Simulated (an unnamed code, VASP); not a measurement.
# Cross-check of Mo2C between VASP and the unnamed code, part 2 of 2

Aim: how closely do two programs agree when they are given the same cell, functional and k mesh? Of the first pair: The structure shown is the start of the unnamed-code relaxation below; VASP solves that cell, so the two are compared at the walk's first step.

VASP 6.6.1 and the unnamed code.

So far: Set-up; the unnamed code: relaxation, PBEsol; VASP: single point, PBEsol, start cell, pair 1.

### 3. VASP: single point, PBEsol, start cell, pair 1 (continued)

Level of this step: PBEsol; plane waves and PAW (C, Mo_sv) (VASP).

Numbers of over 12 decimals in the logs are rounded to 6 here.

Parts of OUTCAR (step 3):

```text
ion  position               nearest neighbor table
   1  0.000  0.000  0.350-   2 2.07   3 2.07   2 2.07   3 2.07   2 2.07   3 2.07
   2  0.333  0.667  0.391-   1 2.07   1 2.07   1 2.07   3 2.90   3 2.90   3 2.90
   3  0.667  0.333  0.309-   1 2.07   1 2.07   1 2.07   2 2.90   2 2.90   2 2.90

  LATTYP: Found a hexagonal cell.
 ALAT       =     2.9555150000
 C/A-ratio  =     9.6768245128

 Subroutine GETGRP returns: Found 12 space group operations
 (whereof  6 operations were pure point group operations)

The static configuration has the point symmetry C_3v.
 The point group associated with its full space group is D_3d.

 Found     37 irreducible k-points:

   k-points           NKPTS =     37   k-points in BZ     NKDIM =     37   number of bands    NBANDS=     22

   dimension x,y,z NGX =    24 NGY =   24 NGZ =  216
   dimension x,y,z NGXF=    48 NGYF=   48 NGZF=  432

   ENCUT  =  520.0 eV  38.22 Ry    6.18 a.u.   5.50  5.50 53.18*2*pi/ulx,y,z

   NELECT =      32.0000    total number of electrons

 k-points in reciprocal lattice and weights: Automatic mesh
   0.00000000  0.00000000  0.00000000       0.003
   0.05555556 -0.00000000  0.00000000       0.019
   0.11111111 -0.00000000  0.00000000       0.019
   0.16666667 -0.00000000  0.00000000       0.019
   0.22222222 -0.00000000  0.00000000       0.019
   0.27777778  0.00000000  0.00000000       0.019
   0.33333333  0.00000000  0.00000000       0.019
   0.38888889 -0.00000000  0.00000000       0.019
   0.44444444 -0.00000000  0.00000000       0.019
[...]
0.33333333  0.27777778  0.00000000       0.037
   0.33333333  0.33333333  0.00000000       0.006

 dipolmoment           0.000000      0.000000      0.000000 electrons x Angstroem

 average (electrostatic) potential at core
       1 -57.7757       2 -83.7335       3 -83.7335

 E-fermi :  -2.0116

 k-point     1 :       0.0000    0.0000    0.0000
  band No.  band energies     occupation
    ...
     13      -4.2245      2.00000
     14      -3.3916      2.00000
     15      -3.3916      2.00000
     16      -2.7175      2.00001
     17      -2.6489      2.00006
     18      -1.7902     -0.06595
     19      -1.7902     -0.06595
     20      -0.7057     -0.00000
     21      -0.7057     -0.00000
     22       1.1552     -0.00000

 k-point     2 :       0.0556   -0.0000    0.0000
  band No.  band energies     occupation
    ...
     13      -4.2044      2.00000
     14      -3.5636      2.00000
     15      -3.3195      2.00000
     16      -2.7733      2.00000
     17      -2.5974      2.00028
     18      -1.8353     -0.01618
     19      -1.8105     -0.05138
     20      -0.6335     -0.00000
     21      -0.6282     -0.00000
     22       1.3652     -0.00000

 k-point     3 :       0.1111   -0.0000    0.0000
  band No.  band energies     occupation
    ...
     13      -4.2070      2.00000
     14      -3.8689      2.00000
     15      -3.1124      2.00000
     16      -3.0537      2.00000
     17      -2.4893      2.00376
     18      -1.8919      0.16111
     19      -1.7117     -0.05532
     20      -0.4808     -0.00000
     21      -0.4130     -0.00000
     22       1.8506     -0.00000

  Total        0.1254802      0.1254802      0.0269449      0.0000000     -0.0000000      0.0000000
  in kB        0.9292294      0.9292293      0.1995376      0.0000002     -0.0000000      0.0000000
  external PRESSURE =       0.6859988 kB  Pullay stress =       0.0000000 kB

  energy-cutoff  :      520.00
  volume of cell :      216.35
      direct lattice vectors                 reciprocal lattice vectors
     2.955515000  0.000000000  0.000000000     0.338350507  0.195346696  0.000000000
    -1.477757000  2.559551000  0.000000000     0.000000000  0.390693524  0.000000000
     0.000000000  0.000000000 28.600000000     0.000000000  0.000000000  0.034965035

 POSITION                                       TOTAL-FORCE (eV/Angst)
 -----------------------------------------------------------------------------------
      0.00000      0.00000     10.00000         0.000000      0.000000      0.000000
     -0.00000      1.70637     11.17080        -0.000000      0.000000      0.020270
      1.47776      0.85318      8.82920         0.000000     -0.000000     -0.020270
 -----------------------------------------------------------------------------------
    total drift:                                0.001713      0.000000      0.000035

  FREE ENERGIE OF THE ION-ELECTRON SYSTEM (eV)
  ---------------------------------------------------
  free  energy   TOTEN  =       -30.6526552170 eV

  energy  without entropy=      -30.6572684919  energy(sigma->0) =      -30.65419298

 vacuum level on the upper side and lower side of the slab         2.988         2.988

 total charge
# of ion       s       p       d       tot
------------------------------------------
    1        0.896   1.576   0.000   2.473
    2        2.321   6.214   4.005  12.539
    3        2.321   6.214   4.005  12.539
--------------------------------------------------
tot          5.538  14.003   8.010  27.551

[... 3 further parts left out ...]
```

The run ends at a pressure of 0.07 GPa, with forces up to 0.020 eV/Å.

### 4. Side by side

Known differences besides the potentials themselves: the unnamed code cuts the interaction across the vacuum, VASP repeats the sheet with a dipole correction (LDIPOL); the cutoff is 420 eV in the unnamed code and 520 eV in VASP; the unnamed code makes its cores anew for this functional, VASP keeps those of its PBE data sets. Total energies have different zeros and are not compared.

The largest component of a force difference here is 36 meV/Å. Where the cell holds vacuum, a pressure given here is an average over it and none of the material.

### 5. The unnamed code: relaxation, PBEsol

This run makes the geometry at which the two programs are then compared.

The structure compared here is the end of the unnamed-code relaxation.

This is the run of step 2 again, met here at its other cell.

### 6. VASP: single point, PBEsol, relaxed cell, pair 2

The same cell, functional, mesh and smearing now go to VASP, with its own data sets.

The input, INCAR:

```
SYSTEM = Mo2C
PREC = Accurate
ENCUT = 520
EDIFF = 1E-06
NELM = 120
ISMEAR = 1
SIGMA = 0.2
LREAL = .FALSE.
ALGO = Normal
GGA = PS
NBANDS = 22
LASPH = .TRUE.
LORBIT = 11
LWAVE = .FALSE.
LCHARG = .FALSE.
ISIF = 2
LDIPOL = .TRUE.
IDIPOL = 3
DIPOL = 0.5 0.5 0.35
LVHAR = .TRUE.
GGA_COMPAT = .FALSE.
NELMDL = -8
KPAR = 2
```

The input, POSCAR:

```
Mo2C
1.0
    2.9598988274      0.0000000000      0.0000000000
   -1.4799494137      2.5633475772      0.0000000000
    0.0000000000      0.0000000000     28.6000000000
C Mo
1 2
Direct
    0.0000000000      0.0000000000      0.3496503497
    0.3333333333      0.6666666667      0.3904164110
    0.6666666667      0.3333333333      0.3088842884
```

The input, KPOINTS:

```
Automatic mesh
0
Gamma
18 18 1
0 0 0
```

Potentials, in the order of the species: C and Mo_sv (PBE family, release 64).

Launch:

```console
$ mpirun -np 2 vasp_std
```

Output:

```text
[banner, memory and clock lines left out]
running    2 mpi-ranks, on    1 nodes
[...]
[... a notice as in an earlier step ...]

 LDA part: xc-table for (Slater+PW92), standard interpolation
 POSCAR, INCAR and KPOINTS ok, starting setup
[...]
entering main loop
       N       E                     dE             d eps       ncg     rms          rms(c)
DAV:   1     0.251575634392E+03    0.25158E+03   -0.18412E+04  2250   0.116E+03
DAV:   2    -0.218017758842E+02   -0.27338E+03   -0.26526E+03  2150   0.320E+02
DAV:   3    -0.354164981804E+02   -0.13615E+02   -0.13011E+02  2026   0.633E+01
DAV:   4    -0.358765369198E+02   -0.46004E+00   -0.44988E+00  2072   0.105E+01
[...]
DAV:  23    -0.306528307270E+02   -0.55527E-05   -0.20018E-07  1210   0.122E-03    0.367E-04
DAV:  24    -0.306528334458E+02   -0.27188E-05   -0.95135E-08  1190   0.525E-04    0.134E-04
DAV:  25    -0.306528340275E+02   -0.58165E-06   -0.18099E-08  1198   0.410E-04
   1 F= -.30652834E+02 E0= -.30653958E+02  d E =0.337285E-02
```

Hardware: 2 MPI ranks of Intel Xeon Platinum 8259CL at 2.50GHz (Skylake/Cascade Lake), shared host.

OUTCAR, selected parts (step 6):

```text
  Total        0.1091386      0.1091386      0.0655550      0.0000000      0.0000000      0.0000000
  in kB        0.8058212      0.8058212      0.4840231      0.0000000      0.0000000      0.0000000
  external PRESSURE =       0.6985551 kB  Pullay stress =       0.0000000 kB

 POSITION                                       TOTAL-FORCE (eV/Angst)
 -----------------------------------------------------------------------------------
      0.00000      0.00000     10.00000        -0.000000     -0.000000     -0.000000
     -0.00000      1.70890     11.16591        -0.000000      0.000000      0.036792
      1.47995      0.85445      8.83409         0.000000     -0.000000     -0.036792
 -----------------------------------------------------------------------------------
    total drift:                               -0.000000      0.000000      0.000016

  FREE ENERGIE OF THE ION-ELECTRON SYSTEM (eV)
  ---------------------------------------------------
  free  energy   TOTEN  =       -30.6528340275 eV

  energy  without entropy=      -30.6562068776  energy(sigma->0) =      -30.65395831

[... 1 part as in an earlier step ...]

[... 2 further parts left out ...]
[key lines of the parts left out:]
E-fermi :  -2.0079
```

The run ends at a pressure of 0.07 GPa, with forces up to 0.037 eV/Å.

### 7. Differences

The largest component of a force difference here is 36 meV/Å. Where the cell holds vacuum, a pressure given here is an average over it and none of the material.

### 8. Summary of results

```
r.m.s. force difference (single point, PBEsol, start cell, pair 1)   : 17 meV/Å
r.m.s. force difference (single point, PBEsol, relaxed cell, pair 2) : 17 meV/Å
```

The r.m.s. force difference is 17 meV/Å (single point, PBEsol, relaxed cell, pair 2), beyond the 12 meV/Å picked in this series as the mark of a large difference. What causes the difference of the single point, PBEsol, start cell, pair 1 pair stays open here. What causes the difference of the single point, PBEsol, relaxed cell, pair 2 pair stays open here. How closely two codes agree says nothing of how well the functional describes the real material.

[Lines on the potential files, build, host, timing and source positions are cut from VASP's logs without a mark.]

[Logs are printed without paths, hosts, clocks, repeated set-up lines and the standing remarks that a program may print on its own settings, such as how far it seeks lower states.]

[Hosts, paths, dates, database ids (printed as entryN), source tags and the programs' standing remarks are cut or masked in the printed files.]

[VASP runs that did not converge can be left out without a line of their own.]
